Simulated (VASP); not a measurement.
Wanted: the native input for a VASP 6.6.1 run.

```yaml
Task: single point
Functional: PBE
Potentials_or_basis: VASP PAW PBE potentials, release 64 (Rb_sv, Te)
Cutoff: 520 eV
k_mesh: 3 × 3 × 2
Occupations: gaussian, width 0.1 eV
Spin: no spin polarisation
Dipole_correction: no
Further_INCAR_settings: ALGO = Fast; EDIFF = 1e-07; NBANDS = 44
```

The structure of RbTe4 lies in POSCAR:

```
RbTe4
1.0
    5.7903107700      0.0000000000      0.0000000000
   -2.8951553900      5.0145562300      0.0000000000
    0.0000000000      0.0000000000      8.3342086000
Rb Te
2 8
Direct
    0.6666666700      0.3333333300      0.0000000000
    0.6666666700      0.3333333300      0.5000000000
    0.0891183300      0.7887326400      0.7500000000
    0.2112673600      0.3003856900      0.7500000000
    0.6996143100      0.9108816700      0.7500000000
    0.6996143100      0.7887326400      0.2500000000
    0.2112673600      0.9108816700      0.2500000000
    0.0891183300      0.3003856900      0.2500000000
    0.3333333300      0.6666666700      0.5000000000
    0.3333333300      0.6666666700      0.0000000000
```

The cell was built by a generator and needn't be a form met in nature.

One way to write it, as run:

INCAR

```
SYSTEM = RbTe4
  PREC = Accurate
  ENCUT = 520
  EDIFF = 1E-7
  ISMEAR = 0
  SIGMA = 0.1
  LREAL = .False.
  LASPH = .True.
  NELM = 100
  ALGO = Fast
  ISIF = 2
  LWAVE = .False.
  LCHARG = .False.
  GGA = PE
  NBANDS = 44
```

KPOINTS

```
Automatic mesh
0
Gamma
  3 3 2
  0 0 0
```

Potentials or basis: VASP PAW PBE potentials, release 64 (Rb_sv, Te).

Command:

```bash
$ cat potpaw_PBE.64/Rb_sv/POTCAR potpaw_PBE.64/Te/POTCAR > POTCAR
$ mpirun -np 1 vasp_std > vasp.out
```

Results of the run:

The pressure is 39.4 GPa. The largest force is 1.540 eV/Å and the band gap on the k mesh is none (metal or under the smearing width).

Caveat: the k mesh is coarse (spacing up to 0.42 Å⁻¹), so the values aren't converged; the pressure on the cell as given is tens of GPa; forces of over 1 eV/Å show positions far from the minimum, so gaps and moduli don't describe the material at rest.

Run time: 4.2 min on 1 thread of Intel(R) Xeon(R) Platinum 8375C CPU @ 2.90GHz (Ice Lake) (shared host), peak memory 0.39 GiB.
